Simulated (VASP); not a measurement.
# Tl3Pd (Pm-3m) in VASP: single point with PBE

Aim: the single point of Tl3Pd with PBE.

Everything below comes from runs of VASP 6.6.1. Logs are shortened: lines on timing, memory, paths and dates and some standing lists are left out, and cuts for length are marked.

## (1) Starting point

Symmetry: Pm-3m, No. 221, cubic system. The conventional cell has a = 4.608 Å, b = 4.608 Å, c = 4.608 Å, α = 90.00°, β = 90.00°, γ = 90.00°. Pd (site symmetry m-3m) is surrounded by 12 Tl at 3.26 Å. Tl (site symmetry 4/mmm) is surrounded by 4 Pd at 3.26 Å and 8 Tl at 3.26 Å.

The cell was built by a generator and needn't be a form met in nature.

## (2) Single point, PBE

INCAR reads:

```
PREC = Accurate
ENCUT = 520
EDIFF = 1E-6
ISMEAR = 0
SIGMA = 0.1
LREAL = F
LASPH = T
NELM = 60
ALGO = Normal
ISIF = 2
LWAVE = F
LCHARG = F
GGA = PE
NBANDS = 32
```

KPOINTS reads:

```
Automatic mesh
0
Gamma
  4 4 4
```

POSCAR reads:

```
Tl3Pd
1.0
    4.6076746500      0.0000000000      0.0000000000
    0.0000000000      4.6076746500      0.0000000000
    0.0000000000      0.0000000000      4.6076746500
Pd Tl
1 3
Direct
    0.0000000000      0.0000000000      0.0000000000
    0.0000000000      0.5000000000      0.5000000000
    0.5000000000      0.0000000000      0.5000000000
    0.5000000000      0.5000000000      0.0000000000
```

Potentials or basis: VASP PAW PBE potentials, release 64 (Pd, Tl_d).

Launch:

```bash
$ cat potpaw_PBE.64/Pd/POTCAR potpaw_PBE.64/Tl_d/POTCAR > POTCAR
$ mpirun -np 1 vasp_std > vasp.out
```

OUTCAR:

```text
PREC = Accurate
   ENCUT = 520
   EDIFF = 1E-6
   ISMEAR = 0
   LREAL = F
   LASPH = T
   NELM = 60
   ISIF = 2
   GGA = PE

 ion  position               nearest neighbor table
   1  0.000  0.000  0.000-   2 3.26   3 3.26   4 3.26   2 3.26   3 3.26   2 3.26   4 3.26   2 3.26
                             3 3.26   4 3.26   3 3.26   4 3.26
   2  0.000  0.500  0.500-   1 3.26   3 3.26   4 3.26   1 3.26   4 3.26   1 3.26   3 3.26   1 3.26
                             3 3.26   4 3.26   4 3.26   3 3.26
   3  0.500  0.000  0.500-   1 3.26   2 3.26   4 3.26   1 3.26   4 3.26   2 3.26   4 3.26   4 3.26
                             1 3.26   2 3.26   1 3.26   2 3.26
   4  0.500  0.500  0.000-   1 3.26   2 3.26   3 3.26   2 3.26   3 3.26   1 3.26   3 3.26   3 3.26
                             1 3.26   2 3.26   2 3.26   1 3.26

  LATTYP: Found a simple cubic cell.
 ALAT       =     4.6076746500

  Lattice vectors:

 A1 = (   4.6076746500,   0.0000000000,   0.0000000000)
 A2 = (   0.0000000000,   4.6076746500,   0.0000000000)
 A3 = (   0.0000000000,   0.0000000000,   4.6076746500)

Analysis of symmetry for initial positions (statically):
=====================================================================
 Subroutine PRICEL returns:
 Original cell was already a primitive cell.

 Routine SETGRP: Setting up the symmetry group for a
 simple cubic supercell.

 Subroutine GETGRP returns: Found 48 space group operations
 (whereof 48 operations were pure point group operations)
 out of a pool of 48 trial point group operations.

The static configuration has the point symmetry O_h .

Analysis of symmetry for dynamics (positions and initial velocities):
=====================================================================
 Subroutine PRICEL returns:
 Original cell was already a primitive cell.

 Routine SETGRP: Setting up the symmetry group for a
 simple cubic supercell.

 Subroutine GETGRP returns: Found 48 space group operations
 (whereof 48 operations were pure point group operations)
 out of a pool of 48 trial point group operations.

The dynamic configuration has the point symmetry O_h .

 Subroutine INISYM returns: Found 48 space group operations
 (whereof 48 operations are pure point group operations),
 and found     1 'primitive' translations

----------------------------------------------------------------------------------------

                                     Primitive cell

  volume of cell :      97.8240

  direct lattice vectors                    reciprocal lattice vectors
     4.607674650  0.000000000  0.000000000     0.217029212  0.000000000  0.000000000
     0.000000000  4.607674650  0.000000000     0.000000000  0.217029212  0.000000000
     0.000000000  0.000000000  4.607674650     0.000000000  0.000000000  0.217029212

  length of vectors
     4.607674650  4.607674650  4.607674650     0.217029212  0.217029212  0.217029212

  position of ions in fractional coordinates (direct lattice)
     0.000000000  0.000000000  0.000000000
     0.000000000  0.500000000  0.500000000
     0.500000000  0.000000000  0.500000000
     0.500000000  0.500000000  0.000000000

  ion indices of the primitive-cell ions
   primitive index   ion index
                 1           1
                 2           2
                 3           3
                 4           4

----------------------------------------------------------------------------------------

 KPOINTS: Automatic mesh

Automatic generation of k-mesh.
 Grid dimensions read from file:
 generate k-points for:    4    4    4

 Generating k-lattice:

  Cartesian coordinates                     Fractional coordinates (reciprocal lattice)
     0.054257303  0.000000000  0.000000000     0.250000000  0.000000000  0.000000000
     0.000000000  0.054257303  0.000000000     0.000000000  0.250000000  0.000000000
     0.000000000  0.000000000  0.054257303     0.000000000  0.000000000  0.250000000

  Length of vectors
     0.054257303  0.054257303  0.054257303

  Shift w.r.t. Gamma in fractional coordinates (k-lattice)
     0.000000000  0.000000000  0.000000000

 Subroutine IBZKPT returns following result:
 ===========================================

 Found     10 irreducible k-points:

 Following reciprocal coordinates:
            Coordinates               Weight
  0.000000  0.000000  0.000000      1.000000
  0.250000  0.000000  0.000000      6.000000
  0.500000  0.000000  0.000000      3.000000
  0.250000  0.250000  0.000000     12.000000
  0.500000  0.250000  0.000000     12.000000
  0.500000  0.500000  0.000000      3.000000
  0.250000  0.250000  0.250000      8.000000
  0.500000  0.250000  0.250000     12.000000
  0.500000  0.500000  0.250000      6.000000
  0.500000  0.500000  0.500000      1.000000
   k-points           NKPTS =     10   k-points in BZ     NKDIM =     10   number of bands    NBANDS=     32
   number of dos      NEDOS =    301   number of ions     NIONS =      4
   total plane-waves  NPLWV =  46656
   dimension x,y,z NGX =    36 NGY =   36 NGZ =   36
   dimension x,y,z NGXF=    72 NGYF=   72 NGZF=   72
   ions per type =               1   3
   NGX,Y,Z   is equivalent  to a cutoff of  12.99, 12.99, 12.99 a.u.
   NGXF,Y,Z  is equivalent  to a cutoff of  25.98, 25.98, 25.98 a.u.
 SYSTEM =  unknown system
   PREC   = accura    normal or accurate (medium, high low for compatibility)
   ISTART =      0    job   : 0-new  1-cont  2-samecut
   ICHARG =      2    charge: 1-file 2-atom 10-const
   ISPIN  =      1    spin polarized calculation?
   LNONCOLLINEAR =      F non collinear calculations
   LSORBIT =      F    spin-orbit coupling
   LASPH  =      T    aspherical Exc in radial PAW
   ENCUT  =  520.0 eV  38.22 Ry    6.18 a.u.   8.57  8.57  8.57*2*pi/ulx,y,z
   NELM   =     60;   NELMIN=  2; NELMDL= -5     # of ELM steps
   EDIFF  = 0.1E-05   stopping-criterion for ELM
   LREAL  =      F    real-space projection
   EDIFFG = 0.1E-04   stopping-criterion for IOM
   NSW    =      0    number of steps for IOM
   IBRION =     -1    ionic relax: 0-MD 1-quasi-New 2-CG
   NFREE  =      0    steps in history (QN), initial steepest desc. (CG)
   ISIF   =      2    stress and relaxation
   ISYM   =      2    0-nonsym 1-usesym 2-fastsym
   POTIM  = 0.5000    time-step for ionic-motion
   TEBEG  =    0.0;   TEEND  =   0.0 temperature during run
   PSTRESS=    0.0 pullay stress
   NELECT =      49.0000    total number of electrons
   NUPDOWN=      -1.0000    fix difference up-down
   EMIN   =  10.00;   EMAX   =-10.00  energy-range for DOS
   EFERMI =   0.00;   METHOD = LEGACY
   ISMEAR =     0;   SIGMA  =   0.10  broadening in eV -4-tet -1-fermi 0-gaus
   EFERMI_NEDOS =   21; number of points for ismear=-14 and -15
   IALGO  =     38    algorithm
   IMIX   =      4    mixing-type and parameters
     AMIX     =   0.40;   BMIX     =  1.00
     AMIX_MAG =   1.60;   BMIX_MAG =  1.00
  volume/ion in A,a.u.               =      24.46       165.04
  Fermi-wavevector in a.u.,A,eV,Ry     =   1.300145  2.456917 22.998968  1.690376
  Thomas-Fermi vector in A             =   2.431363
   LORBIT       =      0    0 simple, 1 ext, 2 COOP (PROOUT), +10 PAW based schemes
   GGA     = PE    functional components
   LHFCALC =     F    Hartree Fock is set to
   AEXX    =    0.0000 exact exchange contribution
   IVDW    =     0    specifies the selected vdW correction
   LEPSILON=     F    determine dielectric tensor
   LRPA    =     F    only Hartree local field effects (RPA)
 non-spin polarized calculation
 Gauss-broadening in eV      SIGMA  =   0.10
  energy-cutoff  :      520.00
  volume of cell :       97.82
 maximum number of plane-waves:      2666
 NGX is ok and might be reduce to    36
   NGX = 17   NGY = 17   NGZ = 17

 number of electron      48.9999999 magnetization

 Free energy of the ion-electron system (eV)
  ---------------------------------------------------
  ext. energy  EPLUGINS =         0.00000000
  ---------------------------------------------------
  free energy    TOTEN  =       -11.54498344 eV

  energy without entropy =      -11.52813127  energy(sigma->0) =      -11.53655735

 E-fermi :   7.0524     XC(G=0): -10.8132

 val. band max:        7.0052809629   @ k =   0.5000   0.2500   0.2500
 cond. band min:       7.5103536585   @ k =   0.5000   0.5000   0.2500
 fundamental gap:      0.5050726955
 Fermi energy:         7.0524313108

 k-point     1 :       0.0000    0.0000    0.0000
  band No.  band energies     occupation
      1      -4.8998      2.00000
      2      -4.7889      2.00000
      3      -4.7889      2.00000
      4      -4.7889      2.00000
      5      -4.4674      2.00000
      6      -4.4674      2.00000
[... 24 lines left out ...]
     31      13.5078      0.00000
     32      13.5078      0.00000

 k-point     2 :       0.2500    0.0000    0.0000
  band No.  band energies     occupation
      1      -4.7689      2.00000
      2      -4.7610      2.00000
      3      -4.6516      2.00000
      4      -4.6516      2.00000
      5      -4.4352      2.00000
      6      -4.3548      2.00000
[... 24 lines left out ...]
     31      11.9373      0.00000
     32      13.7271      0.00000

 k-point     3 :       0.5000    0.0000    0.0000
  band No.  band energies     occupation
      1      -4.7304      2.00000
      2      -4.5836      2.00000
      3      -4.3914      2.00000
      4      -4.3379      2.00000
      5      -4.3379      2.00000
      6      -4.2386      2.00000
[... 24 lines left out ...]
     31      15.0266      0.00000
     32      15.0266      0.00000

 k-point     4 :       0.2500    0.2500    0.0000
  band No.  band energies     occupation
      1      -4.6985      2.00000
      2      -4.6715      2.00000
      3      -4.5828      2.00000
      4      -4.5542      2.00000
      5      -4.3676      2.00000
      6      -4.2727      2.00000
[... 24 lines left out ...]
     31      12.6386      0.00000
     32      13.3772      0.00000

 k-point     5 :       0.5000    0.2500    0.0000
  band No.  band energies     occupation
      1      -4.6174      2.00000
      2      -4.5277      2.00000
      3      -4.4525      2.00000
      4      -4.3556      2.00000
      5      -4.3222      2.00000
      6      -4.2372      2.00000
[... 24 lines left out ...]
     31      13.3723      0.00000
     32      13.8700      0.00000

 k-point     6 :       0.5000    0.5000    0.0000
  band No.  band energies     occupation
      1      -4.5304      2.00000
      2      -4.5304      2.00000
      3      -4.4323      2.00000
      4      -4.2942      2.00000
      5      -4.2501      2.00000
      6      -4.2329      2.00000
[... 24 lines left out ...]
     31      12.8055      0.00000
     32      13.1074      0.00000

 k-point     7 :       0.2500    0.2500    0.2500
  band No.  band energies     occupation
      1      -4.7347      2.00000
      2      -4.5671      2.00000
      3      -4.5671      2.00000
      4      -4.4635      2.00000
      5      -4.2894      2.00000
      6      -4.2768      2.00000
[... 24 lines left out ...]
     31      13.6710      0.00000
     32      14.2873      0.00000

 k-point     8 :       0.5000    0.2500    0.2500
  band No.  band energies     occupation
      1      -4.6618      2.00000
      2      -4.5179      2.00000
      3      -4.4457      2.00000
      4      -4.4347      2.00000
      5      -4.3805      2.00000
      6      -4.3604      2.00000
[... 24 lines left out ...]
     31      14.1265      0.00000
     32      14.5566      0.00000

 k-point     9 :       0.5000    0.5000    0.2500
  band No.  band energies     occupation
      1      -4.5954      2.00000
      2      -4.5954      2.00000
      3      -4.5834      2.00000
      4      -4.4519      2.00000
      5      -4.3804      2.00000
      6      -4.3804      2.00000
[... 24 lines left out ...]
     31      14.7559      0.00000
     32      16.8733      0.00000

 k-point    10 :       0.5000    0.5000    0.5000
  band No.  band energies     occupation
      1      -4.6811      2.00000
      2      -4.6811      2.00000
      3      -4.6811      2.00000
      4      -4.5403      2.00000
      5      -4.4081      2.00000
      6      -4.4081      2.00000
[... 24 lines left out ...]
     31      17.3716      0.00000
     32      17.3716      0.00000

------------------------ aborting loop because EDIFF is reached ----------------------------------------

  FORCE on cell =-STRESS in cart. coord.  units (eV):
  Direction    XX          YY          ZZ          XY          YZ          ZX
  --------------------------------------------------------------------------------------
  -------------------------------------------------------------------------------------
  Total        0.9487931      0.9487931      0.9487931     -0.0000000     -0.0000000      0.0000000
  in kB       15.5394874     15.5394874     15.5394874     -0.0000000     -0.0000000      0.0000000
  external PRESSURE =      15.5394874 kB  Pullay stress =       0.0000000 kB

 VOLUME and BASIS-vectors are now :
 -----------------------------------------------------------------------------
  energy-cutoff  :      520.00
  volume of cell :       97.82
      direct lattice vectors                 reciprocal lattice vectors
     4.607674650  0.000000000  0.000000000     0.217029212  0.000000000  0.000000000
     0.000000000  4.607674650  0.000000000     0.000000000  0.217029212  0.000000000
     0.000000000  0.000000000  4.607674650     0.000000000  0.000000000  0.217029212

 POSITION                                       TOTAL-FORCE (eV/Angst)
 -----------------------------------------------------------------------------------
      0.00000      0.00000      0.00000         0.000000      0.000000      0.000000
      0.00000      2.30384      2.30384         0.000000      0.000000      0.000000
      2.30384      0.00000      2.30384         0.000000      0.000000      0.000000
      2.30384      2.30384      0.00000         0.000000      0.000000      0.000000
 -----------------------------------------------------------------------------------
    total drift:                                0.000000      0.000000      0.000000

  FREE ENERGIE OF THE ION-ELECTRON SYSTEM (eV)
  ---------------------------------------------------
  free  energy   TOTEN  =       -11.5449834435 eV

  energy  without entropy=      -11.5281312656  energy(sigma->0) =      -11.53655735
```

It took 18 s on 1 thread of AMD EPYC 9R45 (Zen 5), shared host; peak memory 0.18 GiB.

Results:

```
Free energy            : -11.5450 eV
Pressure               : 1.6 GPa
Band gap on the k mesh : none (metal or under the smearing width)
```

Levels at points of the mesh, in eV from the Fermi level:
```
           k point  band 22  band 23  band 24  band 25  band 26  band 27
(0.00, 0.00, 0.00)    -1.10    -1.10    -1.10    -0.71    -0.71     2.38
(0.50, 0.00, 0.00)    -1.56    -1.53     1.37     1.64     1.64     2.24
(0.50, 0.50, 0.00)    -1.54    -1.14    -1.14     1.89     3.07     3.07
(0.50, 0.50, 0.50)    -2.00    -1.45    -1.45    -0.91    -0.91    -0.91
```

The run has no spin-orbit coupling, so splittings on Tl are missing.
